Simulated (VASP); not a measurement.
# CaSi (Cmcm) in VASP: a series of runs, part 2 of 2

VASP 6.6.1. Earlier steps stand in the parts before.

### 3 Single point, PBEsol

File INCAR:

```
SYSTEM = CaSi
PREC = Accurate ; ENCUT = 520
EDIFF = 1E-7 ; ISMEAR = 0
SIGMA = 0.05 ; LREAL = .FALSE.
LASPH = .TRUE. ; NELM = 100
ALGO = Normal ; ISIF = 2
LWAVE = .FALSE. ; LCHARG = .FALSE.
GGA = PS ; NBANDS = 22
```

File KPOINTS:

```
regular mesh
0
G
  8 8 8
  0 0 0
```

File POSCAR:

```
CaSi
1.0
    2.2363029515     -5.3266298692      0.0000000000
    2.2363029515      5.3266298692      0.0000000000
    0.0000000000      0.0000000000      3.8646209977
Ca Si
2 2
Direct
    0.8605880372      0.1394119628      0.2500000000
    0.1394119628      0.8605880372      0.7500000000
    0.5691998685      0.4308001315      0.2500000000
    0.4308001315      0.5691998685      0.7500000000
```

Potentials or basis: VASP PAW PBE potentials, release 64 (Ca_sv, Si).

The run is started by

```bash
> cat potpaw_PBE.64/Ca_sv/POTCAR potpaw_PBE.64/Si/POTCAR > POTCAR
> mpirun -np 1 vasp_std > vasp.out
```

OUTCAR:

```text
SYSTEM = CaSi
   PREC = Accurate
   ENCUT = 520
   EDIFF = 1E-7
   ISMEAR = 0
   LREAL = .FALSE.
   LASPH = .TRUE.
   NELM = 100
   ISIF = 2
   GGA = PS

 ion  position               nearest neighbor table
   1  0.861  0.139  0.250-   4 3.05   4 3.05   4 3.05   4 3.05   3 3.10   3 3.15   3 3.15
   2  0.139  0.861  0.750-   3 3.05   3 3.05   3 3.05   3 3.05   4 3.10   4 3.15   4 3.15
   3  0.569  0.431  0.250-   4 2.43   4 2.43   2 3.05   2 3.05   2 3.05   2 3.05   1 3.10   1 3.15
                             1 3.15
   4  0.431  0.569  0.750-   3 2.43   3 2.43   1 3.05   1 3.05   1 3.05   1 3.05   2 3.10   2 3.15
                             2 3.15

  LATTYP: Found a base centered orthorhombic cell.
 ALAT       =     4.4726059030
 B/A-ratio  =     2.3818909981
 C/A-ratio  =     0.8640647268

  Lattice vectors:

 A1 = (   2.2363029515,  -5.3266298692,   0.0000000000)
 A2 = (   2.2363029515,   5.3266298692,   0.0000000000)
 A3 = (   0.0000000000,   0.0000000000,   3.8646209977)

Analysis of symmetry for initial positions (statically):
=====================================================================
 Subroutine PRICEL returns:
 Original cell was already a primitive cell.

 Routine SETGRP: Setting up the symmetry group for a
 base centered orthorhombic supercell.

 Subroutine GETGRP returns: Found  8 space group operations
 (whereof  4 operations were pure point group operations)
 out of a pool of  8 trial point group operations.

The static configuration has the point symmetry C_2h.
 The point group associated with its full space group is D_2h.

Analysis of symmetry for dynamics (positions and initial velocities):
=====================================================================
 Subroutine PRICEL returns:
 Original cell was already a primitive cell.

 Routine SETGRP: Setting up the symmetry group for a
 base centered orthorhombic supercell.

 Subroutine GETGRP returns: Found  8 space group operations
 (whereof  4 operations were pure point group operations)
 out of a pool of  8 trial point group operations.

The dynamic configuration has the point symmetry C_2h.
 The point group associated with its full space group is D_2h.

 Subroutine INISYM returns: Found  8 space group operations
 (whereof  4 operations are pure point group operations),
 and found     1 'primitive' translations

----------------------------------------------------------------------------------------

                                     Primitive cell

  volume of cell :      92.0704

  direct lattice vectors                    reciprocal lattice vectors
     2.236302951 -5.326629869  0.000000000     0.223583303 -0.093867983  0.000000000
     2.236302951  5.326629869  0.000000000     0.223583303  0.093867983  0.000000000
     0.000000000  0.000000000  3.864620998     0.000000000  0.000000000  0.258757586

  length of vectors
     5.777026627  5.777026627  3.864620998     0.242488539  0.242488539  0.258757586

  position of ions in fractional coordinates (direct lattice)
     0.860588037  0.139411963  0.250000000
     0.139411963  0.860588037  0.750000000
     0.569199869  0.430800131  0.250000000
     0.430800131  0.569199869  0.750000000

[... 29 lines left out ...]
 ===========================================

 Found    105 irreducible k-points:

 Following reciprocal coordinates:
            Coordinates               Weight
  0.000000  0.000000  0.000000      1.000000
  0.125000  0.000000  0.000000      4.000000
  0.250000  0.000000  0.000000      4.000000
  0.375000  0.000000  0.000000      4.000000
  0.500000  0.000000  0.000000      2.000000
  0.125000  0.125000  0.000000      2.000000
[... 16 lines left out ...]
  0.125000  0.000000  0.125000      8.000000
  0.250000  0.000000  0.125000      8.000000
 [... further k-points ...]
   k-points           NKPTS =    105   k-points in BZ     NKDIM =    105   number of bands    NBANDS=     22
   number of dos      NEDOS =    301   number of ions     NIONS =      4
   total plane-waves  NPLWV =  69120
   dimension x,y,z NGX =    48 NGY =   48 NGZ =   30
   dimension x,y,z NGXF=    96 NGYF=   96 NGZF=   60
   ions per type =               2   2
   NGX,Y,Z   is equivalent  to a cutoff of  13.81, 13.81, 12.91 a.u.
   NGXF,Y,Z  is equivalent  to a cutoff of  27.63, 27.63, 25.81 a.u.
 SYSTEM =  CaSi
   PREC   = accura    normal or accurate (medium, high low for compatibility)
   ISTART =      0    job   : 0-new  1-cont  2-samecut
   ICHARG =      2    charge: 1-file 2-atom 10-const
   ISPIN  =      1    spin polarized calculation?
   LNONCOLLINEAR =      F non collinear calculations
   LSORBIT =      F    spin-orbit coupling
   LASPH  =      T    aspherical Exc in radial PAW
   ENCUT  =  520.0 eV  38.22 Ry    6.18 a.u.  10.74 10.74  7.19*2*pi/ulx,y,z
   NELM   =    100;   NELMIN=  2; NELMDL= -5     # of ELM steps
   EDIFF  = 0.1E-06   stopping-criterion for ELM
   LREAL  =      F    real-space projection
   EDIFFG = 0.1E-05   stopping-criterion for IOM
   NSW    =      0    number of steps for IOM
   IBRION =     -1    ionic relax: 0-MD 1-quasi-New 2-CG
   NFREE  =      0    steps in history (QN), initial steepest desc. (CG)
   ISIF   =      2    stress and relaxation
   ISYM   =      2    0-nonsym 1-usesym 2-fastsym
   POTIM  = 0.5000    time-step for ionic-motion
   TEBEG  =    0.0;   TEEND  =   0.0 temperature during run
   PSTRESS=    0.0 pullay stress
   NELECT =      28.0000    total number of electrons
   NUPDOWN=      -1.0000    fix difference up-down
   EMIN   =  10.00;   EMAX   =-10.00  energy-range for DOS
   EFERMI =   0.00;   METHOD = LEGACY
   ISMEAR =     0;   SIGMA  =   0.05  broadening in eV -4-tet -1-fermi 0-gaus
   EFERMI_NEDOS =   21; number of points for ismear=-14 and -15
   IALGO  =     38    algorithm
   IMIX   =      4    mixing-type and parameters
     AMIX     =   0.40;   BMIX     =  1.00
     AMIX_MAG =   1.60;   BMIX_MAG =  1.00
  volume/ion in A,a.u.               =      23.02       155.33
  Fermi-wavevector in a.u.,A,eV,Ry     =   1.100916  2.080429 16.490477  1.212016
  Thomas-Fermi vector in A             =   2.237335
   LORBIT       =      0    0 simple, 1 ext, 2 COOP (PROOUT), +10 PAW based schemes
   GGA     = PS    functional components
   LHFCALC =     F    Hartree Fock is set to
   AEXX    =    0.0000 exact exchange contribution
   IVDW    =     0    specifies the selected vdW correction
   LEPSILON=     F    determine dielectric tensor
   LRPA    =     F    only Hartree local field effects (RPA)
 non-spin polarized calculation
 Gauss-broadening in eV      SIGMA  =   0.05
  energy-cutoff  :      520.00
  volume of cell :       92.07
 maximum number of plane-waves:      2504
 NGX is ok and might be reduce to    48
   NGX = 21   NGY = 21   NGZ = 15

 number of electron      28.0000002 magnetization

 Free energy of the ion-electron system (eV)
  ---------------------------------------------------
  ext. energy  EPLUGINS =         0.00000000
  ---------------------------------------------------
  free energy    TOTEN  =       -18.10113733 eV

  energy without entropy =      -18.09910909  energy(sigma->0) =      -18.10012321

 E-fermi :   4.9069     XC(G=0):  -9.5542

 val. band max:        4.8964105714   @ k =  -0.1250   0.1250   0.5000
 cond. band min:       4.9093460346   @ k =  -0.2500   0.2500   0.3750
 fundamental gap:      0.0129354632
 Fermi energy:         4.9068967842

 k-point     1 :       0.0000    0.0000    0.0000
  band No.  band energies     occupation
      1     -35.7642      2.00000
      2     -35.7295      2.00000
      3     -17.0257      2.00000
      4     -16.9206      2.00000
      5     -16.8848      2.00000
      6     -16.8540      2.00000
[... 589 lines left out ...]
     21       8.8703      0.00000
     22       9.4675      0.00000

 [... further k-points ...]

------------------------ aborting loop because EDIFF is reached ----------------------------------------

  FORCE on cell =-STRESS in cart. coord.  units (eV):
  Direction    XX          YY          ZZ          XY          YZ          ZX
  --------------------------------------------------------------------------------------
  -------------------------------------------------------------------------------------
  Total        0.1010902      0.0597660      0.0715917      0.0000000      0.0000000      0.0000000
  in kB        1.7591368      1.0400266      1.2458143      0.0000000      0.0000000      0.0000000
  external PRESSURE =       1.3483259 kB  Pullay stress =       0.0000000 kB

 VOLUME and BASIS-vectors are now :
 -----------------------------------------------------------------------------
  energy-cutoff  :      520.00
  volume of cell :       92.07
      direct lattice vectors                 reciprocal lattice vectors
     2.236302951 -5.326629869  0.000000000     0.223583303 -0.093867983  0.000000000
     2.236302951  5.326629869  0.000000000     0.223583303  0.093867983  0.000000000
     0.000000000  0.000000000  3.864620998     0.000000000  0.000000000  0.258757586

 POSITION                                       TOTAL-FORCE (eV/Angst)
 -----------------------------------------------------------------------------------
      2.23630     -3.84144      0.96616         0.000000      0.007150      0.000000
      2.23630      3.84144      2.89847         0.000000     -0.007150     -0.000000
      2.23630     -0.73720      0.96616         0.000000      0.001742     -0.000000
      2.23630      0.73720      2.89847         0.000000     -0.001742     -0.000000
 -----------------------------------------------------------------------------------
    total drift:                               -0.000000     -0.000000     -0.000000

  FREE ENERGIE OF THE ION-ELECTRON SYSTEM (eV)
  ---------------------------------------------------
  free  energy   TOTEN  =       -18.1011373348 eV

  energy  without entropy=      -18.0991090944  energy(sigma->0) =      -18.10012321
```

OSZICAR:

```text
N       E                     dE             d eps       ncg     rms          rms(c)
DAV:   1     0.208394712124E+03    0.20839E+03   -0.13258E+04  4628   0.117E+03
DAV:   2    -0.528042214380E+01   -0.21368E+03   -0.20875E+03  5030   0.324E+02
DAV:   3    -0.178387653628E+02   -0.12558E+02   -0.12426E+02  8380   0.615E+01
DAV:   4    -0.184248500821E+02   -0.58608E+00   -0.58419E+00  6566   0.123E+01
DAV:   5    -0.184558722941E+02   -0.31022E-01   -0.31018E-01  7292   0.219E+00    0.635E+00
DAV:   6    -0.181662225958E+02    0.28965E+00   -0.49371E-01  5932   0.297E+00    0.363E+00
DAV:   7    -0.181041653392E+02    0.62057E-01   -0.22196E-01  6378   0.245E+00    0.813E-01
DAV:   8    -0.181010426902E+02    0.31226E-02   -0.35166E-02  6790   0.105E+00    0.203E-01
DAV:   9    -0.181010834519E+02   -0.40762E-04   -0.29330E-03  5984   0.361E-01    0.116E-01
DAV:  10    -0.181011440588E+02   -0.60607E-04   -0.60651E-04  6742   0.104E-01    0.319E-02
DAV:  11    -0.181011381981E+02    0.58607E-05   -0.62496E-05  6408   0.421E-02    0.947E-03
DAV:  12    -0.181011372425E+02    0.95558E-06   -0.90046E-06  6312   0.143E-02    0.427E-03
DAV:  13    -0.181011375463E+02   -0.30385E-06   -0.10178E-06  6644   0.674E-03    0.243E-03
DAV:  14    -0.181011373395E+02    0.20681E-06   -0.60655E-08  4168   0.176E-03    0.369E-04
DAV:  15    -0.181011373348E+02    0.47580E-08   -0.15413E-08  4104   0.936E-04
   1 F= -.18101137E+02 E0= -.18100123E+02  d E =-.202824E-02
```

Run time: 4.5 min. Hardware: 1 thread of Intel Xeon Platinum 8488C (Sapphire Rapids), shared host; peak memory 0.37 GiB.

Results:

```yaml
Free_energy: -18.1011 eV
Pressure: 0.1 GPa
Largest_force: 0.007 eV/Å
Band_gap_on_the_k_mesh: zero (bands 14 and 15 overlap by 1.03 eV)
```

Forces on the atoms (eV/Å):
```
Ca   0.000  0.007  0.000
Ca   0.000 -0.007  0.000
Si   0.000  0.002  0.000
Si   0.000 -0.002  0.000
```

Levels at points of the mesh, in eV from the Fermi level:
```
           k point  band 10  band 11  band 12  band 13  band 14  band 15  band 16  band 17  band 18  band 19
(0.00, 0.00, 0.00)    -5.28    -2.61    -2.24    -1.74    -0.32     0.85     1.05     2.86     3.25     3.39
(0.50, 0.00, 0.00)    -5.15    -3.99    -2.20    -1.98    -0.74     1.25     1.56     1.66     3.10     3.21
(0.50, 0.50, 0.00)    -6.17    -2.14    -1.80    -0.96    -0.15     0.08     2.02     2.31     2.56     2.77
(0.00, 0.00, 0.50)    -7.92    -2.52    -2.52    -1.29    -1.29    -0.22    -0.22     2.93     2.93     3.79
(0.50, 0.00, 0.50)    -7.70    -2.79    -2.79    -2.01    -2.01     0.35     0.35     3.44     3.44     3.90
(0.50, 0.50, 0.50)    -7.74    -3.46    -3.46    -1.05    -1.05     1.13     1.13     2.47     2.47     2.60
```

Caveat: the PAW data sets were made with another functional, which shifts forces and pressure a little.

### 4 Relaxation of cell and atoms, PBEsol

This run uses another cell than the first one, of 24.46 Å³/atom.

File INCAR:

```
SYSTEM = CaSi
  PREC = Accurate
  ENCUT = 600
  EDIFF = 1E-6
  ISMEAR = 0
  SIGMA = 0.05
  LREAL = .FALSE.
  LASPH = .TRUE.
  NELM = 100
  ALGO = Normal
  ISIF = 3
  LWAVE = .FALSE.
  LCHARG = .FALSE.
  GGA = PS
  IBRION = 2
  NSW = 80
  EDIFFG = -0.01
```

KPOINTS is that of step 3.

File POSCAR:

```
CaSi
1.0
    2.1099679604     -5.5756657875      0.0000000000
    2.1099679604      5.5756657875      0.0000000000
    0.0000000000      0.0000000000      4.1581572605
Ca Si
2 2
Direct
    0.8547500000      0.1452500000      0.2500000000
    0.1452500000      0.8547500000      0.7500000000
    0.5640000000      0.4360000000      0.2500000000
    0.4360000000      0.5640000000      0.7500000000
```

The run is started by

```bash
> cat potpaw_PBE.64/Ca_sv/POTCAR potpaw_PBE.64/Si/POTCAR > POTCAR
> mpirun -np 1 vasp_std > vasp.out
```

Run time: 29 min. Hardware: 1 thread of Intel Xeon Platinum 8488C (Sapphire Rapids), shared host; peak memory 0.42 GiB.

It converged, with:

| Item | Value |
| --- | --- |
| Free energy | -18.1020 eV |
| Relaxed volume | 23.09 Å³/atom |
| Relaxed cell | a = 5.780 Å, b = 5.780 Å, c = 3.868 Å, α = 90.00°, β = 90.00°, γ = 134.39° |
| Space group after relaxing (to 0.1 Å) | Cmcm (No. 63) |
| Energy gained by relaxing | 69.4 meV/atom |
| Ionic steps | 12 |
| Pressure after relaxing | 0.0 GPa |
| Largest force after relaxing | 0.004 eV/Å |
| Band gap on the k mesh | zero (bands 14 and 15 overlap by 1.02 eV) |

Forces in eV/Å, atoms in the order of the input:
```
Ca   0.000 -0.003  0.000
Ca   0.000  0.003  0.000
Si   0.000 -0.004  0.000
Si   0.000  0.004  0.000
```

The path:
```
step  energy change (eV)  largest force (eV/Å)  pressure (GPa)  volume (Å³)
   1              0.0000                0.3404           -3.42        97.84
   2             -0.2017                0.3898            1.07        90.52
   3             -0.2032                0.4333            1.56        89.90
   4             -0.2557                0.2623            0.61        91.38
   5             -0.2703                0.1232           -0.27        92.87
   6             -0.2707                0.1248           -0.15        92.64
   7             -0.2755                0.0945           -0.08        92.42
   8             -0.2768                0.0681           -0.02        92.21
   9             -0.2776                0.0288            0.09        92.13
  10             -0.2776                0.0118            0.14        92.09
  11             -0.2778                0.0018           -0.08        92.46
  12             -0.2778                0.0036           -0.02        92.35
```

Final structure:
```
CELL_PARAMETERS angstrom
2.24043 -5.32805 0.00000
2.24043 5.32805 0.00000
0.00000 0.00000 3.86812
ATOMIC_POSITIONS crystal
Ca 0.86050 0.13950 0.25000
Ca 0.13950 0.86050 0.75000
Si 0.56914 0.43086 0.25000
Si 0.43086 0.56914 0.75000
```

Levels at points of the mesh, in eV from the Fermi level:
```csv
k point,band 12,band 13,band 14,band 15,band 16,band 17
"(0.00, 0.00, 0.00)",-2.25,-1.75,-0.32,0.85,1.04,2.85
"(0.50, 0.00, 0.00)",-2.19,-1.98,-0.74,1.24,1.56,1.66
"(0.50, 0.50, 0.00)",-1.81,-0.96,-0.15,0.08,2.01,2.30
"(0.00, 0.00, 0.50)",-2.52,-1.29,-1.29,-0.22,-0.22,2.91
"(0.50, 0.00, 0.50)",-2.79,-2.01,-2.01,0.35,0.35,3.42
"(0.50, 0.50, 0.50)",-3.45,-1.05,-1.05,1.13,1.13,2.47
```

Caveat: the PAW data sets were made with another functional, which shifts forces and pressure a little.
